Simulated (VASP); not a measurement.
VASP runs on Ge (space group Fd-3m) share one base input (PBE GGA, plane waves, VASP's PBE PAW potentials (set 64)) and change the settings named in each case.

File POSCAR:
```
Ge
1
    0.0000000000     2.8544500000     2.8544500000
    2.8544500000     0.0000000000     2.8544500000
    2.8544500000     2.8544500000     0.0000000000
Ge
2
Direct
  0.5000000000   0.5000000000   0.5000000000
  0.7500000000   0.7500000000   0.7500000000
```

**INCAR**
```
SYSTEM = Ge
PREC = Accurate; ENCUT = 300; LREAL = F
LASPH = T
EDIFF = 1E-6; NELM = 100; ALGO = Normal
LMAXMIX = 4
ISMEAR = -1; SIGMA = 0.05
GGA = PE
ISIF = 2
LWAVE = F; LCHARG = F
```

File KPOINTS:
```
Automatic mesh
0
G
13 13 13
0 0 0
```

POTCAR, in this order: Ge_d (PBE.64 set). Program: vasp_std.

```
change                                                                                                              E(σ→0) (eV/atom)  pressure (GPa)  −TS (eV)
------------------------------------------------------------------------------------------------------------------  ----------------  --------------  --------
base run                                                                                                                     -4.5125            0.30   -0.0005
GGA removed, POTCAR Ge_d (LDA.64 set)                                                                                        -5.1845               …         …
GGA_COMPAT = .FALSE., LNONCOLLINEAR = .TRUE., LSORBIT = .TRUE., MAGMOM = 0.0 0.0 0.0 0.0 0.0 0.0, program vasp_ncl           -4.5214               …   -0.0005
KPOINTS 5×5×5 Γ-centred mesh                                                                                                 -4.4633            0.67   -0.0026
```

Task: Complete the blanks.

Result: 
- GGA_COMPAT = .FALSE., LNONCOLLINEAR = .TRUE., LSORBIT = .TRUE., MAGMOM = 0.0 0.0 0.0 0.0 0.0 0.0, program vasp_ncl, pressure (GPa): 0.31
- GGA removed, POTCAR Ge_d (LDA.64 set), pressure (GPa): -4.17
- GGA removed, POTCAR Ge_d (LDA.64 set), −TS (eV): -0.0009

Energies of different potentials or functionals have different zeros.  At 300 eV the pressure can carry a Pulay error.

Left out are runs that ran out of time, are held back, or changed the cell or the kind of run, fixed moments of cells without a moment, rows past the twelfth, gaps on odd meshes, pressures of charged cells and columns that move by less than the noise.

The structure comes from a computed database's Ge entry; how it stands against other phases isn't given here. The cell was not relaxed at this level, its lattice was scaled by up to 2.5 %.
